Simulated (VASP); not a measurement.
# TlCuI2 (CuAu-ordered zincblende type (invented)) in VASP: a series of runs, part 2 of 2

VASP 6.6.1.

## Step 4: Single point, PBE (strain xx of +0.005, then relaxed in part)

INCAR

```
PREC = Accurate ; ENCUT = 520
EDIFF = 1E-6 ; ISMEAR = 0
SIGMA = 0.01 ; LREAL = F
LASPH = T ; NELM = 100
ALGO = Normal ; ISIF = 2
LWAVE = F ; LCHARG = F
GGA = PE ; NBANDS = 27
```

KPOINTS

```
regular mesh
0
Gamma
  6 6 4
```

POSCAR

```
TlCuI2
1.0
    4.5649356047      0.0000000000      0.0000000000
    0.0000000000      4.5422244823      0.0000000000
    0.0000000000      0.0000000000      7.8628202676
Cu Tl I
1 1 2
Direct
    0.0000000000      0.0000000000     -0.0003450127
    0.5000000000      0.5000000000      0.4998950219
    0.0000000000      0.5000000000      0.1769221568
    0.5000000000      0.0000000000      0.8235278339
```

Potentials or basis: VASP PAW PBE potentials, release 64 (Cu, Tl_d, I).

The run is started by

```console
cat potpaw_PBE.64/Cu/POTCAR potpaw_PBE.64/Tl_d/POTCAR potpaw_PBE.64/I/POTCAR > POTCAR
mpirun -np 1 vasp_std > vasp.out
```

OUTCAR:

```text
PREC = Accurate
   ENCUT = 520
   EDIFF = 1E-6
   ISMEAR = 0
   LREAL = F
   LASPH = T
   NELM = 100
   ISIF = 2
   GGA = PE

 ion  position               nearest neighbor table
   1  0.000  0.000  1.000-   3 2.66   3 2.66   4 2.67   4 2.67
   2  0.500  0.500  0.500-   4 3.41   4 3.41   3 3.41   3 3.41
   3  0.000  0.500  0.177-   1 2.66   1 2.66   2 3.41   2 3.41
   4  0.500  0.000  0.824-   1 2.67   1 2.67   2 3.41   2 3.41

  LATTYP: Found a simple orthorhombic cell.
 ALAT       =     4.5422244823
 B/A-ratio  =     1.0050000000
 C/A-ratio  =     1.7310505675

  Lattice vectors:

 A1 = (   0.0000000000,  -4.5422244823,   0.0000000000)
 A2 = (   4.5649356047,   0.0000000000,   0.0000000000)
 A3 = (   0.0000000000,   0.0000000000,   7.8628202676)

Analysis of symmetry for initial positions (statically):
=====================================================================
 Subroutine PRICEL returns:
 Original cell was already a primitive cell.

 Routine SETGRP: Setting up the symmetry group for a
 simple orthorhombic supercell.

 Subroutine GETGRP returns: Found  4 space group operations
 (whereof  4 operations were pure point group operations)
 out of a pool of  8 trial point group operations.

The static configuration has the point symmetry C_2v.

Analysis of symmetry for dynamics (positions and initial velocities):
=====================================================================
 Subroutine PRICEL returns:
 Original cell was already a primitive cell.

 Routine SETGRP: Setting up the symmetry group for a
 simple orthorhombic supercell.

 Subroutine GETGRP returns: Found  4 space group operations
 (whereof  4 operations were pure point group operations)
 out of a pool of  8 trial point group operations.

The dynamic configuration has the point symmetry C_2v.

[... 118 lines left out ...]
   EFERMI_NEDOS =   21; number of points for ismear=-14 and -15
   IALGO  =     38    algorithm
   IMIX   =      4    mixing-type and parameters
     AMIX     =   0.40;   BMIX     =  1.00
     AMIX_MAG =   1.60;   BMIX_MAG =  1.00
  volume/ion in A,a.u.               =      40.76       275.05
  Fermi-wavevector in a.u.,A,eV,Ry     =   1.007493  1.903886 13.810495  1.015043
  Thomas-Fermi vector in A             =   2.140302
   LORBIT       =      0    0 simple, 1 ext, 2 COOP (PROOUT), +10 PAW based schemes
   GGA     = PE    functional components
   LHFCALC =     F    Hartree Fock is set to
   AEXX    =    0.0000 exact exchange contribution
   IVDW    =     0    specifies the selected vdW correction
   LEPSILON=     F    determine dielectric tensor
   LRPA    =     F    only Hartree local field effects (RPA)
 non-spin polarized calculation
 Gauss-broadening in eV      SIGMA  =   0.01
  energy-cutoff  :      520.00
  volume of cell :      163.04
 maximum number of plane-waves:      4431
 NGX is ok and might be reduce to    36
   NGX = 17   NGY = 17   NGZ = 29

 number of electron      38.0000001 magnetization

 Free energy of the ion-electron system (eV)
  ---------------------------------------------------
  ext. energy  EPLUGINS =         0.00000000
  ---------------------------------------------------
  free energy    TOTEN  =       -10.32672275 eV

  energy without entropy =      -10.32672275  energy(sigma->0) =      -10.32672275

 E-fermi :   2.6286     XC(G=0):  -7.6249

 val. band max:        2.5510731741   @ k =   0.0000   0.0000   0.5000
 cond. band min:       3.5300158545   @ k =   0.0000   0.5000   0.5000
 fundamental gap:      0.9789426803
 Fermi energy:         2.6285569121

 k-point     1 :       0.0000    0.0000    0.0000
  band No.  band energies     occupation
      1     -10.3931      2.00000
      2      -9.9581      2.00000
      3      -8.8371      2.00000
      4      -8.8109      2.00000
      5      -8.7619      2.00000
      6      -8.7617      2.00000
[... 709 lines left out ...]
     26       8.5447      0.00000
     27       9.6655      0.00000

 [... further k-points ...]

------------------------ aborting loop because EDIFF is reached ----------------------------------------

  FORCE on cell =-STRESS in cart. coord.  units (eV):
  Direction    XX          YY          ZZ          XY          YZ          ZX
  --------------------------------------------------------------------------------------
  -------------------------------------------------------------------------------------
  Total       -0.1060392     -0.0138072     -0.0774943      0.0000000      0.0000000      0.0000000
  in kB       -1.0420668     -0.1356862     -0.7615509      0.0000000      0.0000000      0.0000000
  external PRESSURE =      -0.6464346 kB  Pullay stress =       0.0000000 kB

 VOLUME and BASIS-vectors are now :
 -----------------------------------------------------------------------------
  energy-cutoff  :      520.00
  volume of cell :      163.04
      direct lattice vectors                 reciprocal lattice vectors
     4.564935605  0.000000000  0.000000000     0.219061141  0.000000000  0.000000000
     0.000000000  4.542224482  0.000000000     0.000000000  0.220156446  0.000000000
     0.000000000  0.000000000  7.862820268     0.000000000  0.000000000  0.127180829

 POSITION                                       TOTAL-FORCE (eV/Angst)
 -----------------------------------------------------------------------------------
      0.00000      0.00000      7.86011         0.000000      0.000000      0.000420
      2.28247      2.27111      3.93058         0.000000      0.000000     -0.001099
      0.00000      2.27111      1.39111         0.000000      0.000000      0.005089
      2.28247      0.00000      6.47525         0.000000      0.000000     -0.004410
 -----------------------------------------------------------------------------------
    total drift:                                0.000000      0.000000      0.000631

  FREE ENERGIE OF THE ION-ELECTRON SYSTEM (eV)
  ---------------------------------------------------
  free  energy   TOTEN  =       -10.3267227526 eV

  energy  without entropy=      -10.3267227526  energy(sigma->0) =      -10.32672275
```

OSZICAR:

```text
N       E                     dE             d eps       ncg     rms          rms(c)
DAV:   1     0.266909369208E+03    0.26691E+03   -0.16010E+04  2592   0.127E+03
DAV:   2     0.142090904335E+02   -0.25270E+03   -0.23935E+03  2615   0.284E+02
DAV:   3    -0.967064846964E+01   -0.23880E+02   -0.23461E+02  3453   0.927E+01
DAV:   4    -0.107236996218E+02   -0.10531E+01   -0.10495E+01  3389   0.180E+01
DAV:   5    -0.107585227195E+02   -0.34823E-01   -0.34813E-01  3371   0.359E+00    0.545E+00
DAV:   6    -0.105079349135E+02    0.25059E+00   -0.43094E+00  3322   0.348E+01    0.359E+00
DAV:   7    -0.103360063522E+02    0.17193E+00   -0.12455E+00  3669   0.276E+01    0.222E+00
DAV:   8    -0.103279708448E+02    0.80355E-02   -0.16693E-01  3598   0.229E+00    0.826E-01
DAV:   9    -0.103239669633E+02    0.40039E-02   -0.64299E-02  3056   0.496E+00    0.208E-01
DAV:  10    -0.103257967093E+02   -0.18297E-02   -0.54386E-03  3309   0.935E-01    0.838E-02
DAV:  11    -0.103265306913E+02   -0.73398E-03   -0.11146E-03  3197   0.366E-01    0.728E-02
DAV:  12    -0.103267138555E+02   -0.18316E-03   -0.26074E-04  3261   0.177E-01    0.509E-02
DAV:  13    -0.103267165167E+02   -0.26612E-05   -0.87378E-05  3211   0.196E-01    0.243E-02
DAV:  14    -0.103267227597E+02   -0.62430E-05   -0.32429E-05  3232   0.543E-02    0.581E-03
DAV:  15    -0.103267227526E+02    0.71732E-08   -0.32660E-06  2648   0.152E-02
   1 F= -.10326723E+02 E0= -.10326723E+02  d E =-.330519E-30
```

stdout:

```text
POSCAR found type information on POSCAR CuTlI
 POSCAR found :  3 types and       4 ions
 scaLAPACK will be used
 LDA part: xc-table for (Slater+PW92), standard interpolation
 POSCAR, INCAR and KPOINTS ok, starting setup
 FFT: planning ... GRIDC
 FFT: planning ... GRID_SOFT
 FFT: planning ... GRID
 WAVECAR not read
 entering main loop
```

Run time: 5.2 min. Hardware: 1 thread of Intel Xeon 8259CL, shared host; peak memory 0.41 GiB.

Results:

* Free energy: -10.3267 eV
* Pressure: -0.1 GPa
* Largest force: 0.005 eV/Å
* Band gap on the k mesh: 0.98 eV, indirect (least direct gap 1.55 eV)

Forces in eV/Å, atoms in the order of the input:
```
Cu   0.000  0.000  0.000
Tl   0.000  0.000 -0.001
I    0.000  0.000  0.005
I    0.000  0.000 -0.004
```

Caveat: the cell differs from its parent crystal (strain xx of +0.005, then relaxed in part); spin-orbit coupling is left out, which moves the levels of the heavy elements.

## Step 5: Overview

```tsv
task	cell	k mesh	cutoff (eV)	smearing	gap on the mesh (eV)	pressure (GPa)	largest force (eV/Å)
relaxation of cell and atoms	relaxed from a = 4.581, b = 4.581, c = 6.478 Å, 4 atoms	4 × 4 × 4	600	gaussian 0.1 eV	1.04	0.1	0.02
relaxation of the atoms	atoms relaxed from a = 4.565, b = 4.542, c = 7.863 Å, 4 atoms	6 × 6 × 4	520	gaussian 0.01 eV	0.98	-0.1	-
single point	a = 4.565, b = 4.542, c = 7.863 Å, 4 atoms	6 × 6 × 4	520	gaussian 0.01 eV	0.98	-0.1	0.01
```

Alike in all rows: level PBE; potentials or basis VASP PAW PBE potentials, release 64 (Cu, Tl_d, I); no spin polarisation.

Caveats: spin-orbit coupling is left out, which moves the levels of the heavy elements; the relaxation stopped at a loose force limit of 0.05 eV/Å, so its end isn't a converged minimum (some runs).

Total energies depend on the potentials used, so only differences within one code and one set of settings carry meaning.
